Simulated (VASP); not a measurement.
# CuAu (P4/mmm) in VASP: a series of runs

Runs on CuAu. Level: PBE. Tasks: single point.

Everything below comes from runs of VASP 6.6.1. Logs are shortened: lines on timing, memory, paths and dates and some standing lists are left out, and cuts for length are marked.

## Step 1: The cell of the first run

It takes space group P4/mmm (No. 123, tetragonal). The conventional cell has a = 2.878 Å, b = 2.878 Å, c = 3.619 Å, α = 90.00°, β = 90.00°, γ = 90.00°. Cu (site symmetry 4/mmm) has 8 Au at 2.72 Å and 6 Cu at 2.88 to 3.62 Å within 3.7 Å. Au (site symmetry 4/mmm) has 8 Cu at 2.72 Å and 6 Au at 2.88 to 3.62 Å within 3.7 Å.

## Step 2: Single point, PBE

Contents of INCAR:

```
PREC = Accurate
ENCUT = 520
EDIFF = 1E-7
ISMEAR = -1
SIGMA = 0.1
LREAL = False
LASPH = True
NELM = 100
ALGO = Normal
ISIF = 2
LWAVE = False
LCHARG = True
GGA = PE
LELF = True
LVHAR = True
NBANDS = 18
```

Contents of KPOINTS:

```
regular mesh
0
Gamma
  12 12 9
```

Contents of POSCAR:

```
CuAu
1.0
    2.8780000000      0.0000000000      0.0000000000
    0.0000000000      2.8780000000      0.0000000000
    0.0000000000      0.0000000000      3.6187887782
Cu Au
1 1
Direct
    0.0000000000      0.0000000000      0.0000000000
    0.5000000000      0.5000000000      0.5000000000
```

Potentials or basis: VASP PAW PBE potentials, release 64 (Cu, Au).

On the command line:

```console
> cat potpaw_PBE.64/Cu/POTCAR potpaw_PBE.64/Au/POTCAR > POTCAR
> mpirun -np 1 vasp_std > vasp.out
```

OUTCAR:

```text
PREC = Accurate
   ENCUT = 520
   EDIFF = 1E-7
   ISMEAR = -1
   LREAL = False
   LASPH = True
   NELM = 100
   ISIF = 2
   GGA = PE

 ion  position               nearest neighbor table
   1  0.000  0.000  0.000-   2 2.72   2 2.72   2 2.72   2 2.72   2 2.72   2 2.72   2 2.72   2 2.72

   2  0.500  0.500  0.500-   1 2.72   1 2.72   1 2.72   1 2.72   1 2.72   1 2.72   1 2.72   1 2.72

  LATTYP: Found a simple tetragonal cell.
 ALAT       =     2.8780000000
 C/A-ratio  =     1.2573970737

  Lattice vectors:

 A1 = (   2.8780000000,   0.0000000000,   0.0000000000)
 A2 = (   0.0000000000,   2.8780000000,   0.0000000000)
 A3 = (   0.0000000000,   0.0000000000,   3.6187887782)

Analysis of symmetry for initial positions (statically):
=====================================================================
 Subroutine PRICEL returns:
 Original cell was already a primitive cell.

 Routine SETGRP: Setting up the symmetry group for a
 simple tetragonal supercell.

 Subroutine GETGRP returns: Found 16 space group operations
 (whereof 16 operations were pure point group operations)
 out of a pool of 16 trial point group operations.

The static configuration has the point symmetry D_4h.

Analysis of symmetry for dynamics (positions and initial velocities):
=====================================================================
 Subroutine PRICEL returns:
 Original cell was already a primitive cell.

 Routine SETGRP: Setting up the symmetry group for a
 simple tetragonal supercell.

 Subroutine GETGRP returns: Found 16 space group operations
 (whereof 16 operations were pure point group operations)
 out of a pool of 16 trial point group operations.

The dynamic configuration has the point symmetry D_4h.

 Subroutine INISYM returns: Found 16 space group operations
 (whereof 16 operations are pure point group operations),
 and found     1 'primitive' translations

----------------------------------------------------------------------------------------

                                     Primitive cell

  volume of cell :      29.9740

  direct lattice vectors                    reciprocal lattice vectors
     2.878000000  0.000000000  0.000000000     0.347463516  0.000000000  0.000000000
     0.000000000  2.878000000  0.000000000     0.000000000  0.347463516  0.000000000
     0.000000000  0.000000000  3.618788778     0.000000000  0.000000000  0.276335553

  length of vectors
     2.878000000  2.878000000  3.618788778     0.347463516  0.347463516  0.276335553

  position of ions in fractional coordinates (direct lattice)
     0.000000000  0.000000000  0.000000000
     0.500000000  0.500000000  0.500000000

  ion indices of the primitive-cell ions
   primitive index   ion index
                 1           1
                 2           2

----------------------------------------------------------------------------------------

 KPOINTS: regular mesh

Automatic generation of k-mesh.
 Grid dimensions read from file:
 generate k-points for:   12   12    9

 Generating k-lattice:

  Cartesian coordinates                     Fractional coordinates (reciprocal lattice)
     0.028955293  0.000000000  0.000000000     0.083333333  0.000000000  0.000000000
     0.000000000  0.028955293  0.000000000     0.000000000  0.083333333  0.000000000
     0.000000000  0.000000000  0.030703950     0.000000000  0.000000000  0.111111111

  Length of vectors
     0.028955293  0.028955293  0.030703950

  Shift w.r.t. Gamma in fractional coordinates (k-lattice)
     0.000000000  0.000000000  0.000000000

 Subroutine IBZKPT returns following result:
 ===========================================

 Found    140 irreducible k-points:

 Following reciprocal coordinates:
            Coordinates               Weight
  0.000000  0.000000  0.000000      1.000000
  0.083333  0.000000  0.000000      4.000000
  0.166667  0.000000  0.000000      4.000000
  0.250000  0.000000  0.000000      4.000000
  0.333333  0.000000  0.000000      4.000000
  0.416667  0.000000  0.000000      4.000000
[... 16 lines left out ...]
  0.333333  0.333333  0.000000      4.000000
  0.416667  0.333333  0.000000      8.000000
 [... further k-points ...]
   k-points           NKPTS =    140   k-points in BZ     NKDIM =    140   number of bands    NBANDS=     18
   number of dos      NEDOS =    301   number of ions     NIONS =      2
   total plane-waves  NPLWV =  16128
   dimension x,y,z NGX =    24 NGY =   24 NGZ =   28
   dimension x,y,z NGXF=    48 NGYF=   48 NGZF=   56
   ions per type =               1   1
   NGX,Y,Z   is equivalent  to a cutoff of  13.86, 13.86, 12.86 a.u.
   NGXF,Y,Z  is equivalent  to a cutoff of  27.73, 27.73, 25.73 a.u.
 SYSTEM =  unknown system
   PREC   = accura    normal or accurate (medium, high low for compatibility)
   ISTART =      0    job   : 0-new  1-cont  2-samecut
   ICHARG =      2    charge: 1-file 2-atom 10-const
   ISPIN  =      1    spin polarized calculation?
   LNONCOLLINEAR =      F non collinear calculations
   LSORBIT =      F    spin-orbit coupling
   LASPH  =      T    aspherical Exc in radial PAW
   ENCUT  =  520.0 eV  38.22 Ry    6.18 a.u.   5.35  5.35  6.73*2*pi/ulx,y,z
   NELM   =    100;   NELMIN=  2; NELMDL= -5     # of ELM steps
   EDIFF  = 0.1E-06   stopping-criterion for ELM
   LREAL  =      F    real-space projection
   EDIFFG = 0.1E-05   stopping-criterion for IOM
   NSW    =      0    number of steps for IOM
   IBRION =     -1    ionic relax: 0-MD 1-quasi-New 2-CG
   NFREE  =      0    steps in history (QN), initial steepest desc. (CG)
   ISIF   =      2    stress and relaxation
   ISYM   =      2    0-nonsym 1-usesym 2-fastsym
   POTIM  = 0.5000    time-step for ionic-motion
   TEBEG  =    0.0;   TEEND  =   0.0 temperature during run
   PSTRESS=    0.0 pullay stress
   NELECT =      22.0000    total number of electrons
   NUPDOWN=      -1.0000    fix difference up-down
   EMIN   =  10.00;   EMAX   =-10.00  energy-range for DOS
   EFERMI =   0.00;   METHOD = LEGACY
   ISMEAR =    -1;   SIGMA  =   0.10  broadening in eV -4-tet -1-fermi 0-gaus
   EFERMI_NEDOS =   21; number of points for ismear=-14 and -15
   IALGO  =     38    algorithm
   IMIX   =      4    mixing-type and parameters
     AMIX     =   0.40;   BMIX     =  1.00
     AMIX_MAG =   1.60;   BMIX_MAG =  1.00
  volume/ion in A,a.u.               =      14.99       101.14
  Fermi-wavevector in a.u.,A,eV,Ry     =   1.476729  2.790613 29.670611  2.180728
  Thomas-Fermi vector in A             =   2.591220
   LORBIT       =      0    0 simple, 1 ext, 2 COOP (PROOUT), +10 PAW based schemes
   GGA     = PE    functional components
   LHFCALC =     F    Hartree Fock is set to
   AEXX    =    0.0000 exact exchange contribution
   IVDW    =     0    specifies the selected vdW correction
   LEPSILON=     F    determine dielectric tensor
   LRPA    =     F    only Hartree local field effects (RPA)
 non-spin polarized calculation
  energy-cutoff  :      520.00
  volume of cell :       29.97
 maximum number of plane-waves:       824
 NGX is ok and might be reduce to    24
   NGX = 11   NGY = 11   NGZ = 13

 number of electron      21.9999987 magnetization

 Free energy of the ion-electron system (eV)
  ---------------------------------------------------
  ext. energy  EPLUGINS =         0.00000000
  ---------------------------------------------------
  free energy    TOTEN  =        -7.07594987 eV

  energy without entropy =       -7.05500942  energy(sigma->0) =       -7.06547964

 E-fermi :   8.2514     XC(G=0): -12.4936

 val. band max:        8.2387609924   @ k =   0.4167   0.1667   0.4444
 cond. band min:       8.2580877129   @ k =   0.0000   0.0000   0.2222
 fundamental gap:      0.0193267204
 Fermi energy:         8.2513529844

 k-point     1 :       0.0000    0.0000    0.0000
  band No.  band energies     occupation
      1      -1.1804      2.00000
      2       2.0203      2.00000
      3       2.1418      2.00000
      4       4.3117      2.00000
      5       4.3117      2.00000
      6       5.2188      2.00000
[... 10 lines left out ...]
     17      24.4094      0.00000
     18      25.8024      0.00000

 k-point     2 :       0.0833    0.0000    0.0000
  band No.  band energies     occupation
      1      -1.0276      2.00000
      2       2.0930      2.00000
      3       2.2252      2.00000
      4       4.2336      2.00000
      5       4.3473      2.00000
      6       5.1602      2.00000
[... 10 lines left out ...]
     17      25.5246      0.00000
     18      25.8559      0.00000

 k-point     3 :       0.1667    0.0000    0.0000
  band No.  band energies     occupation
      1      -0.5869      2.00000
      2       2.2485      2.00000
      3       2.5153      2.00000
      4       4.0135      2.00000
      5       4.4503      2.00000
      6       4.9957      2.00000
[... 10 lines left out ...]
     17      25.6700      0.00000
     18      27.1530      0.00000

 k-point     4 :       0.2500    0.0000    0.0000
  band No.  band energies     occupation
      1       0.0845      2.00000
      2       2.4558      2.00000
      3       2.9705      2.00000
      4       3.7053      2.00000
      5       4.6083      2.00000
      6       4.7640      2.00000
[... 375 lines left out ...]
      4       3.5212      2.00000
      5       3.9055      2.00000
      6       5.5872      2.00000
[... 10 lines left out ...]
     17      19.7356      0.00000
     18      21.2170      0.00000

 k-point    23 :       0.3333    0.3333    0.0000
  band No.  band energies     occupation
      1       1.9212      2.00000
      2       2.7773      2.00000
      3       3.1110      2.00000
      4       3.2510      2.00000
      5       4.5154      2.00000
      6       5.2049      2.00000
[... 10 lines left out ...]
     17      22.0305      0.00000
     18      22.0453      0.00000

 k-point    24 :       0.4167    0.3333    0.0000
  band No.  band energies     occupation
      1       1.8913      2.00000
      2       2.7850      2.00000
      3       2.9174      2.00000
      4       3.1340      2.00000
      5       4.8735      2.00000
      6       5.9749      2.00000
[... 10 lines left out ...]
     17      21.1471      0.00000
     18      21.2312      0.00000

 [... further k-points ...]

------------------------ aborting loop because EDIFF is reached ----------------------------------------

  FORCE on cell =-STRESS in cart. coord.  units (eV):
  Direction    XX          YY          ZZ          XY          YZ          ZX
  --------------------------------------------------------------------------------------
  -------------------------------------------------------------------------------------
  Total        0.0640893      0.0640893      0.0134169      0.0000000     -0.0000000      0.0000000
  in kB        3.4257157      3.4257157      0.7171613      0.0000000     -0.0000000      0.0000000
  external PRESSURE =       2.5228643 kB  Pullay stress =       0.0000000 kB

 VOLUME and BASIS-vectors are now :
 -----------------------------------------------------------------------------
  energy-cutoff  :      520.00
  volume of cell :       29.97
      direct lattice vectors                 reciprocal lattice vectors
     2.878000000  0.000000000  0.000000000     0.347463516  0.000000000  0.000000000
     0.000000000  2.878000000  0.000000000     0.000000000  0.347463516  0.000000000
     0.000000000  0.000000000  3.618788778     0.000000000  0.000000000  0.276335553

 POSITION                                       TOTAL-FORCE (eV/Angst)
 -----------------------------------------------------------------------------------
      0.00000      0.00000      0.00000         0.000000      0.000000      0.000000
      1.43900      1.43900      1.80939         0.000000      0.000000      0.000000
 -----------------------------------------------------------------------------------
    total drift:                                0.000000      0.000000     -0.000000

  FREE ENERGIE OF THE ION-ELECTRON SYSTEM (eV)
  ---------------------------------------------------
  free  energy   TOTEN  =        -7.0759498689 eV

  energy  without entropy=       -7.0550094180  energy(sigma->0) =       -7.06547964
```

Run time: 2.1 min. Hardware: 1 thread of AMD EPYC 7R13, shared host; peak memory 0.18 GiB.

What came out:

```yaml
Free_energy: -7.0759 eV
Pressure: 0.3 GPa
Band_gap_on_the_k_mesh: zero (bands 11 and 12 overlap by 7.06 eV)
```

Levels at points of the mesh, in eV from the Fermi level:
| k point | band 8 | band 9 | band 10 | band 11 | band 12 | band 13 | band 14 | band 15 |
| --- | --- | --- | --- | --- | --- | --- | --- | --- |
| (0.00, 0.00, 0.00) | -1.99 | -1.62 | -1.41 | -1.41 | 2.79 | 8.57 | 9.45 | 9.45 |
| (0.50, 0.00, 0.00) | -2.82 | -2.32 | -2.12 | -0.92 | -0.36 | 9.84 | 9.86 | 11.51 |
| (0.50, 0.50, 0.00) | -1.62 | -1.28 | -1.28 | 0.56 | 0.56 | 4.61 | 6.43 | 10.39 |

Caveat: spin-orbit coupling is left out, which moves the levels of the heavy elements.

## Step 3: Single point, PBE

This run uses another cell than the first one, of 14.91 Å³/atom.

Contents of INCAR:

```
SYSTEM = CuAu
PREC = Accurate ; ENCUT = 520
EDIFF = 1E-7 ; ISMEAR = -1
SIGMA = 0.1 ; LREAL = .FALSE.
LASPH = .TRUE. ; NELM = 100
ALGO = Normal ; ISIF = 2
LWAVE = .FALSE. ; LCHARG = .TRUE.
GGA = PE ; LELF = .TRUE.
LVHAR = .TRUE. ; NBANDS = 18
```

Contents of KPOINTS:

```
Automatic mesh
0
G
  12 12 9
  0 0 0
```

Changes to POSCAR since step 2:

```diff
@@ -4,3 +4,3 @@
     0.0000000000      2.8780000000      0.0000000000
-    0.0000000000      0.0000000000      3.6187887782
+    0.0000000000      0.0000000000      3.5999339769
 Cu Au
```

Potentials or basis: VASP PAW PBE potentials, release 64 (Cu, Au).

On the command line:

```console
> cat potpaw_PBE.64/Cu/POTCAR potpaw_PBE.64/Au/POTCAR > POTCAR
> mpirun -np 1 vasp_std > vasp.out
```

Run time: 2 min. Hardware: 1 thread of AMD EPYC 7R13, shared host; peak memory 0.18 GiB.

It converged, with:

```yaml
Free_energy: -7.0754 eV
Pressure: 1.0 GPa
Band_gap_on_the_k_mesh: zero (bands 11 and 12 overlap by 7.09 eV)
```

Stress tensor (GPa, compression positive):
```
1.04 0.00 0.00
0.00 1.04 0.00
0.00 0.00 0.88
```

Levels at points of the mesh, in eV from the Fermi level:
| k point | band 7 | band 8 | band 9 | band 10 | band 11 | band 12 | band 13 | band 14 | band 15 | band 16 |
| --- | --- | --- | --- | --- | --- | --- | --- | --- | --- | --- |
| (0.00, 0.00, 0.00) | -2.61 | -2.00 | -1.62 | -1.42 | -1.42 | 2.87 | 8.71 | 9.40 | 9.40 | 16.01 |
| (0.50, 0.00, 0.00) | -2.84 | -2.84 | -2.34 | -2.14 | -0.93 | -0.38 | 9.93 | 9.95 | 11.60 | 11.87 |
| (0.50, 0.50, 0.00) | -1.67 | -1.63 | -1.28 | -1.28 | 0.52 | 0.52 | 4.59 | 6.44 | 10.46 | 11.92 |

Caveat: spin-orbit coupling is left out, which moves the levels of the heavy elements.

The gap in the log of VASP goes by the Fermi energy; the results here count the filled bands.